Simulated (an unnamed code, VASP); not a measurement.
# Te2MoPtS2 (2H-MoTe2 under 1T-PtS2, AB): VASP beside the unnamed code, part 2 of 2

Wanted: the spread between two codes on one cell, functional and k mesh. Of the first pair: The structure shown is the start of the unnamed-code relaxation below; VASP solves that cell, so the two are compared at the walk's first step.

VASP 6.6.1 and the unnamed code.

So far: Set-up; the unnamed code: relaxation, PBE with D3(BJ); VASP: single point, PBE with D3(BJ), start cell, pair 1.

**3. VASP: single point, PBE with D3(BJ), start cell, pair 1 (continued)**

Level of this step: PBE with D3(BJ), no spin polarisation; plane waves and PAW (Te, Mo_sv, S, Pt) (VASP).

Numbers of over 12 decimals in the logs are rounded to 6 here.

Parts of OUTCAR (step 3):

```text
ion  position               nearest neighbor table
   1  0.333  0.667  0.408-   3 2.79   3 2.79   3 2.79
   2  0.333  0.667  0.486-   3 2.79   3 2.79   3 2.79
   3  0.000  0.000  0.447-   1 2.79   1 2.79   1 2.79   2 2.79   2 2.79   2 2.79
   4  0.000  0.000  0.550-   6 2.29   6 2.29   6 2.29
   5  0.667  0.333  0.592-   6 2.29   6 2.29   6 2.29
   6  0.333  0.667  0.571-   5 2.29   4 2.29   4 2.29   4 2.29   5 2.29   5 2.29

  LATTYP: Found a hexagonal cell.
 ALAT       =     3.5600000000
 C/A-ratio  =    13.7185924157

 Subroutine GETGRP returns: Found  6 space group operations
 (whereof  6 operations were pure point group operations)

The static configuration has the point symmetry C_3v.

 Found     19 irreducible k-points:

   k-points           NKPTS =     19   k-points in BZ     NKDIM =     19   number of bands    NBANDS=     30

   dimension x,y,z NGX =    24 NGY =   24 NGZ =  320
   dimension x,y,z NGXF=    48 NGYF=   48 NGZF=  640

   ENCUT  =  400.0 eV  29.40 Ry    5.42 a.u.   5.81  5.81 79.64*2*pi/ulx,y,z

   NELECT =      48.0000    total number of electrons

 k-points in reciprocal lattice and weights: Automatic mesh
   0.00000000  0.00000000  0.00000000       0.007
   0.08333333  0.00000000  0.00000000       0.042
   0.16666667  0.00000000  0.00000000       0.042
   0.25000000 -0.00000000  0.00000000       0.042
   0.33333333  0.00000000  0.00000000       0.042
   0.41666667 -0.00000000  0.00000000       0.042
   0.50000000 -0.00000000  0.00000000       0.021
   0.08333333  0.08333333  0.00000000       0.042
   0.16666667  0.08333333  0.00000000       0.083
[...]
0.33333333  0.25000000  0.00000000       0.083
   0.33333333  0.33333333  0.00000000       0.014

 dipolmoment           0.000000      0.000000      0.008388 electrons x Angstroem

 average (electrostatic) potential at core
       1 -95.9737       2 -95.9732       3 -83.3474       4 -94.5961       5 -94.5512
       6 -77.7990

 E-fermi :  -1.5279

 k-point     1 :       0.0000    0.0000    0.0000
  band No.  band energies     occupation
    ...
     20      -3.1792      2.00000
     21      -3.0957      2.00000
     22      -2.4998      2.00000
     23      -2.4998      2.00000
     24      -2.2042      2.00000
     25       0.6732      0.00000
     26       0.6732      0.00000
     27       1.1364      0.00000
     28       1.1364      0.00000
     29       1.3210      0.00000
    ...

 k-point     2 :       0.0833    0.0000    0.0000
  band No.  band energies     occupation
    ...
     20      -3.1050      2.00000
     21      -3.0537      2.00000
     22      -2.6215      2.00000
     23      -2.4717      2.00000
     24      -2.1670      1.99999
     25       0.1281      0.00000
     26       0.4858      0.00000
     27       0.7434      0.00000
     28       0.8181      0.00000
     29       1.1346      0.00000
    ...

 k-point     3 :       0.1667    0.0000    0.0000
  band No.  band energies     occupation
    ...
     20      -3.1611      2.00000
     21      -2.9213      2.00000
     22      -2.8964      2.00000
     23      -2.5711      2.00000
     24      -2.2667      2.00000
     25      -0.7682      0.00000
     26       0.0208      0.00000
     27       0.1755      0.00000
     28       0.2814      0.00000
     29       0.7028      0.00000
    ...

 Edisp (eV)   -2.38213

  Total       4.24862     4.24861     1.93917     0.00000     0.00000     0.00000
  in kB      12.69895    12.69895     5.79611     0.00000     0.00000     0.00000
  external pressure =       10.40 kB  Pullay stress =        0.00 kB

  energy-cutoff  :      400.00
  volume of cell :      536.03
      direct lattice vectors                 reciprocal lattice vectors
     3.560000000  0.000000000  0.000000000     0.280898876  0.162177065  0.000000000
    -1.780000000  3.083050000  0.000000000     0.000000000  0.324354130  0.000000000
     0.000000000  0.000000000 48.838189000     0.000000000  0.000000000  0.020475780

 POSITION                                       TOTAL-FORCE (eV/Angst)
 -----------------------------------------------------------------------------------
      0.00000      2.05537     19.95000         0.000000      0.000000      1.102262
      0.00000      2.05537     23.72410         0.000000      0.000000     -1.045571
      0.00000      0.00000     21.83705        -0.000000      0.000000     -0.021069
      0.00000      0.00000     26.87410        -0.000000      0.000000     -3.144080
      1.78000      1.02768     28.88819        -0.000000      0.000000      3.154247
      0.00000      2.05537     27.88115         0.000000     -0.000000     -0.045790
 -----------------------------------------------------------------------------------
    total drift:                                0.000000     -0.000103     -0.000752

  FREE ENERGIE OF THE ION-ELECTRON SYSTEM (eV)
  ---------------------------------------------------
  free  energy   TOTEN  =       -35.0301910483 eV

  energy  without entropy=      -35.0299662877  energy(sigma->0) =      -35.03007867

 vacuum level on the upper side and lower side of the slab         3.123         2.983

 total charge
# of ion       s       p       d       tot
------------------------------------------
    1        1.385   1.947   0.051   3.383
    2        1.388   1.942   0.053   3.383
    3        2.238   6.125   3.884  12.246
    4        1.359   2.349   0.000   3.708
    5        1.356   2.353   0.000   3.709
    6        0.774   0.984   8.108   9.866
--------------------------------------------------
tot          8.499  15.701  12.097  36.297

[... 3 further parts left out ...]
```

This run has no spin polarisation, so a moment on Mo, if there is one, isn't seen.

**4. Differences**

Known differences besides the potentials themselves: the unnamed code cuts the interaction across the vacuum, VASP repeats the sheet with a dipole correction (LDIPOL); the data sets hold 76 valence electrons in the unnamed code (on its default PAW (the set named soft_2) files) and 48 in VASP; the cutoff is 420 eV in the unnamed code and 400 eV in VASP. Total energies have different zeros and are not compared.

Forces (eV/Å; atoms numbered as in POSCAR):

```tsv
atom	unnamed code x, y, z	VASP x, y, z
Te1	0.000, 0.000, 1.112	0.000, 0.000, 1.102
Te2	0.000, 0.000, -1.054	0.000, 0.000, -1.046
Mo3	0.000, 0.000, -0.021	0.000, 0.000, -0.021
S4	0.000, 0.000, -3.187	0.000, 0.000, -3.144
S5	0.000, 0.000, 3.197	0.000, 0.000, 3.154
Pt6	0.000, 0.000, -0.047	0.000, 0.000, -0.046
```

The forces differ by 14 meV/Å r.m.s., which is 1.3 % of the r.m.s. force of 1.109 eV/Å (both taken over all components). Where the cell holds vacuum, a pressure given here is an average over it and none of the material.

**5. The unnamed code: relaxation, PBE with D3(BJ)**

This run makes the geometry at which the two programs are then compared.

The structure compared here is the end of the unnamed-code relaxation.

This is the run of step 2 again, met here at its other cell.

**6. VASP: single point, PBE with D3(BJ), relaxed cell, pair 2**

The same cell, functional, mesh and smearing now go to VASP, with its own data sets.

Contents of INCAR:

```
SYSTEM = Te2MoPtS2
PREC = Accurate
ENCUT = 400
EDIFF = 1E-06
NELM = 120
ISMEAR = -1
SIGMA = 0.05
LREAL = .FALSE.
ALGO = Normal
GGA = PE
IVDW = 12
NBANDS = 30
LASPH = .TRUE.
LORBIT = 11
LWAVE = .FALSE.
LCHARG = .FALSE.
ISIF = 2
LDIPOL = .TRUE.
IDIPOL = 3
DIPOL = 0.5 0.5 0.509
LVHAR = .TRUE.
GGA_COMPAT = .FALSE.
EFERMI = MIDGAP
NELMDL = -8
KPAR = 2
```

Contents of POSCAR:

```
Te2MoPtS2
1.0
    3.5217916956      0.0000000000      0.0000000000
   -1.7608958478      3.0499610752      0.0000000000
    0.0000000000      0.0000000000     48.8381890223
Te Mo S Pt
2 1 2 1
Direct
    0.3333333333      0.6666666667      0.4098017554
    0.3333333333      0.6666666667      0.4839174750
    0.0000000000      0.0000000000      0.4468310937
    0.0000000000      0.0000000000      0.5455413497
    0.6666666667      0.3333333333      0.5968354897
    0.3333333333      0.6666666667      0.5711293936
```

Contents of KPOINTS:

```
Automatic mesh
0
Gamma
12 12 1
0 0 0
```

PAW data sets: Te, Mo_sv, S and Pt (PBE family, release 64).

On the command line:

```sh
$ mpirun -np 2 vasp_std
```

The log of the run:

```text
[... set-up lines as in an earlier step ...]
 entering main loop
       N       E                     dE             d eps       ncg     rms          rms(c)
DAV:   1     0.318437006763E+03    0.31844E+03   -0.17539E+04  1444   0.966E+02
DAV:   2     0.336662328570E+01   -0.31507E+03   -0.30534E+03  1616   0.213E+02
DAV:   3    -0.340831899329E+02   -0.37450E+02   -0.36553E+02  1434   0.739E+01
DAV:   4    -0.353915130941E+02   -0.13083E+01   -0.12787E+01  1630   0.143E+01
[...]
DAV:  28    -0.333997348729E+02   -0.19189E-05   -0.97561E-08   806   0.521E-04    0.161E-04
DAV:  29    -0.333997358890E+02   -0.10161E-05   -0.21031E-08   672   0.400E-04    0.253E-04
DAV:  30    -0.333997359936E+02   -0.10456E-06   -0.31379E-09   588   0.190E-04
   1 F= -.35825171E+02 E0= -.35825127E+02  d E =-.874057E-04
```

From OUTCAR (step 6):

```text
 Edisp (eV)   -2.42543

  Total      -0.27806    -0.27806    -0.17884     0.00000    -0.00000    -0.00000
  in kB      -0.84925    -0.84925    -0.54622     0.00000    -0.00000    -0.00000
  external pressure =       -0.75 kB  Pullay stress =        0.00 kB

 POSITION                                       TOTAL-FORCE (eV/Angst)
 -----------------------------------------------------------------------------------
     -0.00000      2.03331     20.01398         0.000000     -0.000000     -0.014786
     -0.00000      2.03331     23.63365        -0.000000      0.000000      0.013590
      0.00000      0.00000     21.82242         0.000000      0.000000      0.000607
      0.00000      0.00000     26.64325        -0.000000      0.000000      0.038373
      1.76090      1.01665     29.14836         0.000000     -0.000000     -0.039278
     -0.00000      2.03331     27.89293        -0.000000      0.000000      0.001495
 -----------------------------------------------------------------------------------
    total drift:                                0.000000     -0.000000     -0.000216

  FREE ENERGIE OF THE ION-ELECTRON SYSTEM (eV)
  ---------------------------------------------------
  free  energy   TOTEN  =       -35.8251706283 eV

  energy  without entropy=      -35.8250832226  energy(sigma->0) =      -35.82512693

[... 1 part as in an earlier step ...]

[... 2 further parts left out ...]
[key lines of the parts left out:]
E-fermi :  -1.6286
```

**7. Side by side**

What differs besides the data sets and the points named for the pairs above, as far as they apply: the data sets hold 76 valence electrons in the unnamed code (on its default PAW (the set named soft_2) files) and 48 in VASP. Total energies have different zeros and are not compared.

Compared:

```tsv
quantity	unnamed code	VASP	difference
gap on the k mesh (eV)	0.672	0.687	-0.015
```

The largest component of a force difference here is 39 meV/Å. A gap on the mesh is an upper bound, since the band edges may lie between its points; neither run holds spin-orbit coupling, which can move the band edges of a compound of Pt. Where the cell holds vacuum, a pressure given here is an average over it and none of the material.

**8. Summary of results**

```yaml
r_m_s_force_difference_single_point_pbe_with_d3_bj_start_cell_pair_1: 1.3 % of the r.m.s. force
r_m_s_force_difference_single_point_pbe_with_d3_bj_relaxed_cell_pair_2: 14 meV/Å
```

**Reading.** The r.m.s. force difference is 14 meV/Å (single point, PBE with D3(BJ), relaxed cell, pair 2), beyond the 12 meV/Å picked in this series as the mark of a large difference. The data sets hold unlike numbers of valence electrons (76 in the unnamed code and 48 in VASP), so part of the differences may come from the potentials. What causes the difference of the single point, PBE with D3(BJ), relaxed cell, pair 2 pair stays open here. Such differences can come from data sets, numerical settings and the points named under the comparisons, not from the functional's error against experiment.

[Lines on the potential files, build, host, timing and source positions are cut from VASP's logs without a mark.]

[Logs are printed without paths, hosts, clocks, repeated set-up lines and the standing remarks that a program may print on its own settings, such as how far it seeks lower states.]

[Hosts, paths, dates, database ids (printed as entryN), source tags and the programs' standing remarks are cut or masked in the printed files.]

[VASP runs that did not converge can be left out without a line of their own.]
